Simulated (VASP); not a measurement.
Here is the system:

```
Mg2Ge
1.0
    0.00000     3.20350     3.20350
    3.20350     0.00000     3.20350
    3.20350     3.20350     0.00000
Mg Ge
2 1
Direct
  0.25000   0.25000   0.25000
  0.75000   0.75000   0.75000
  0.99220   0.00780   0.99220
```

Level of theory: PBE GGA, VASP's PBE PAW potentials (set 64) (plane waves; VASP). Run with 480 eV cut-off, 6×6×6 Γ-centred mesh, Gaussian smearing of 0.050 eV, potentials Mg Ge_d.

### Question
Which forces act on the atoms, in eV/Å?

### Answer

| atom | Fx | Fy | Fz |
|---|---|---|---|
| Mg1 | 0.000 | -0.118 | 0.000 |
| Mg2 | 0.000 | -0.118 | 0.000 |
| Ge3 | 0.000 | 0.235 | 0.000 |

### Question
Give the stress tensor in GPa (positive for a compressed cell).

### Answer

```
0.14  0.00  0.00
0.00  0.11  0.00
0.00  0.00  0.14
```
The pressure is its mean diagonal, 0.13 GPa.

The compound is Mg2Ge in the antifluorite structure. This cell was strained or had an atom moved on purpose.
